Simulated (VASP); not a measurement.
Output of a VASP run:

### OSZICAR
```
       N       E                     dE             d eps       ncg     rms          rms(c)
DAV:   1     0.677823001380E+03    0.67782E+03   -0.29743E+04  1056   0.147E+03
DAV:   2    -0.269438429261E+02   -0.70477E+03   -0.68188E+03  1056   0.411E+02
DAV:   3    -0.142496383867E+03   -0.11555E+03   -0.10960E+03  1584   0.167E+02
DAV:   4    -0.149789231933E+03   -0.72928E+01   -0.72052E+01  1536   0.460E+01
DAV:   5    -0.150008317835E+03   -0.21909E+00   -0.21711E+00  1640   0.831E+00    0.438E+01
DAV:   6    -0.160630518709E+03   -0.10622E+02   -0.34920E+02  1640   0.170E+02    0.589E+01
DAV:   7    -0.124457379051E+03    0.36173E+02   -0.12626E+02  1616   0.153E+02    0.176E+01
DAV:   8    -0.127766265494E+03   -0.33089E+01   -0.32848E+01  1560   0.284E+01    0.104E+01
DAV:   9    -0.127537541435E+03    0.22872E+00   -0.17773E+00  1568   0.125E+01    0.370E+00
DAV:  10    -0.127513634626E+03    0.23907E-01   -0.10007E+00  1680   0.702E+00    0.108E+00
DAV:  11    -0.127585277577E+03   -0.71643E-01   -0.15232E-01  1208   0.261E+00    0.585E-01
DAV:  12    -0.127612569169E+03   -0.27292E-01   -0.48396E-02  1352   0.143E+00    0.322E-01
DAV:  13    -0.127619002162E+03   -0.64330E-02   -0.12936E-02  1184   0.722E-01    0.208E-01
DAV:  14    -0.127617958221E+03    0.10439E-02   -0.63119E-03  1504   0.576E-01    0.553E-02
DAV:  15    -0.127621177278E+03   -0.32191E-02   -0.22097E-03  1208   0.256E-01    0.428E-02
DAV:  16    -0.127621206929E+03   -0.29652E-04   -0.11828E-04  1632   0.677E-02    0.450E-02
DAV:  17    -0.127621206028E+03    0.90138E-06   -0.81558E-06  1328   0.131E-02    0.325E-02
DAV:  18    -0.127621244759E+03   -0.38731E-04   -0.84808E-05  1552   0.483E-02    0.215E-02
DAV:  19    -0.127621250438E+03   -0.56788E-05   -0.10361E-05  1480   0.272E-02    0.196E-02
DAV:  20    -0.127621251692E+03   -0.12535E-05   -0.22919E-06  1256   0.125E-02    0.167E-02
DAV:  21    -0.127621249541E+03    0.21505E-05   -0.30675E-06  1216   0.115E-02    0.870E-03
DAV:  22    -0.127621249788E+03   -0.24688E-06   -0.58284E-07  1136   0.482E-03    0.445E-03
DAV:  23    -0.127621249926E+03   -0.13760E-06   -0.16480E-07   736   0.300E-03    0.470E-03
DAV:  24    -0.127621249818E+03    0.10725E-06   -0.52948E-08   768   0.231E-03    0.414E-03
DAV:  25    -0.127621249921E+03   -0.10256E-06   -0.12403E-08   736   0.727E-04    0.455E-03
DAV:  26    -0.127621249674E+03    0.24656E-06   -0.30124E-08   720   0.118E-03    0.317E-03
DAV:  27    -0.127621249468E+03    0.20643E-06   -0.35647E-08   688   0.879E-04    0.203E-03
DAV:  28    -0.127621249445E+03    0.23121E-07   -0.83381E-09   696   0.782E-04
   1 F= -.12762125E+03 E0= -.12762125E+03  d E =0.000000E+00
       N       E                     dE             ncg
       N       E                     dE             ncg
       N       E                     dE             ncg
       N       E                     dE             ncg
       N       E                     dE             ncg
       N       E                     dE             ncg
```

OUTCAR:
```
------------------------ aborting loop because EDIFF is reached ----------------------------------------
  FORCE on cell =-STRESS in cart. coord.  units (eV):
  Direction    XX          YY          ZZ          XY          YZ          ZX
  --------------------------------------------------------------------------------------
  Total        0.0418394      0.0418394      0.0418394     -0.0000000     -0.0000000      0.0000000
  in kB        0.4254211      0.4254211      0.4254211     -0.0000000     -0.0000000      0.0000000
  external PRESSURE =       0.4254211 kB  Pullay stress =       0.0000000 kB
  volume of cell :      157.57
      direct lattice vectors                 reciprocal lattice vectors
     5.401223722  0.000000000  0.000000000     0.185143229  0.000000000  0.000000000
     0.000000000  5.401223722  0.000000000     0.000000000  0.185143229  0.000000000
     0.000000000  0.000000000  5.401223722     0.000000000  0.000000000  0.185143229
 POSITION                                       TOTAL-FORCE (eV/Angst)
 -----------------------------------------------------------------------------------
      0.00000      2.70061      2.70061         0.000000      0.000000      0.000000
      2.70061      0.00000      2.70061         0.000000      0.000000      0.000000
      0.00000      0.00000      0.00000         0.000000      0.000000      0.000000
      2.70061      2.70061      0.00000         0.000000      0.000000      0.000000
      3.31926      4.78258      0.61864         0.000476     -0.000476      0.000476
      0.61864      3.31926      4.78258         0.000476      0.000476     -0.000476
      3.31926      3.31926      3.31926         0.000476      0.000476      0.000476
      2.08197      2.08197      2.08197        -0.000476     -0.000476     -0.000476
      4.78258      0.61864      3.31926        -0.000476      0.000476      0.000476
      4.78258      2.08197      0.61864        -0.000476     -0.000476      0.000476
      0.61864      4.78258      2.08197         0.000476     -0.000476     -0.000476
      2.08197      0.61864      4.78258        -0.000476      0.000476     -0.000476
 -----------------------------------------------------------------------------------
    total drift:                                0.000000      0.000000      0.000000
  FREE ENERGIE OF THE ION-ELECTRON SYSTEM (eV)
  ---------------------------------------------------
  free  energy   TOTEN  =      -127.6212494448 eV

  energy  without entropy=     -127.6212494448  energy(sigma->0) =     -127.62124944

 total charge

# of ion       s       p       d       tot
------------------------------------------
    1        0.431   0.649   6.488   7.567
    2        0.431   0.649   6.488   7.567
    3        0.431   0.649   6.488   7.567
    4        0.431   0.649   6.488   7.567
    5        1.336   2.340   0.000   3.677
    6        1.336   2.340   0.000   3.677
    7        1.336   2.340   0.000   3.677
    8        1.336   2.340   0.000   3.677
    9        1.336   2.340   0.000   3.677
   10        1.336   2.340   0.000   3.677
   11        1.336   2.340   0.000   3.677
   12        1.336   2.340   0.000   3.677
--------------------------------------------------
tot         12.414  21.315  25.950  59.679
```
(Selected blocks of OUTCAR.)

File POSCAR:
```
FeS2
1
    5.4012237217     0.0000000000     0.0000000000
    0.0000000000     5.4012237217     0.0000000000
    0.0000000000     0.0000000000     5.4012237217
Fe S
4 8
Direct
  0.0000000000   0.5000000000   0.5000000000
  0.5000000000   0.0000000000   0.5000000000
  0.0000000000   0.0000000000   0.0000000000
  0.5000000000   0.5000000000   0.0000000000
  0.6145378208   0.8854621792   0.1145378208
  0.1145378208   0.6145378208   0.8854621792
  0.6145378208   0.6145378208   0.6145378208
  0.3854621792   0.3854621792   0.3854621792
  0.8854621792   0.1145378208   0.6145378208
  0.8854621792   0.3854621792   0.1145378208
  0.1145378208   0.8854621792   0.3854621792
  0.3854621792   0.1145378208   0.8854621792
```

**Question.** Reconstruct the remaining input files.

**Answer.** Several could match; the one computed here: the input of the run itself, r2SCAN meta-GGA, plane waves, VASP's PBE PAW potentials (set 64).

### INCAR
```
LORBIT = 11   # lm-projected
LWAVE = .FALSE.
LMAXMIX = 4   # l cut-off of mixed one-centre charges
ISIF = 2   # forces and stress, cell fixed
LASPH = .TRUE.   # aspherical one-centre terms
NELM = 100
EDIFF = 1E-7
PREC = Accurate
METAGGA = R2SCAN
ISMEAR = -5
SYSTEM = FeS2
ENCUT = 400
ALGO = Normal
NEDOS = 601   # DOS grid
LCHARG = .FALSE.
LMIXTAU = .TRUE.
LREAL = .FALSE.   # projection in real space or not
```

**KPOINTS**
```
kpoints
0
gamma
5 5 5
```

KPOINTS_OPT:
```
k-points along high-symmetry lines
8
Line-mode
Reciprocal
  0.000000   0.000000   0.000000 ! GAMMA
  0.000000   0.500000   0.000000 ! X

  0.000000   0.500000   0.000000 ! X
  0.500000   0.500000   0.000000 ! M

  0.500000   0.500000   0.000000 ! M
  0.000000   0.000000   0.000000 ! GAMMA

  0.000000   0.000000   0.000000 ! GAMMA
  0.500000   0.500000   0.500000 ! R

  0.500000   0.500000   0.500000 ! R
  0.000000   0.500000   0.000000 ! X

  0.500000   0.500000   0.500000 ! R
  0.500000   0.500000   0.000000 ! M

  0.500000   0.500000   0.000000 ! M
  0.500000   0.000000   0.000000 ! X_1
```

POTCAR, in this order: Fe S (PBE.64 set). Program: vasp_std.

The compound is FeS2 in the pyrite structure. It was relaxed first. The run is not spin-polarised, so no magnetic state was tried.
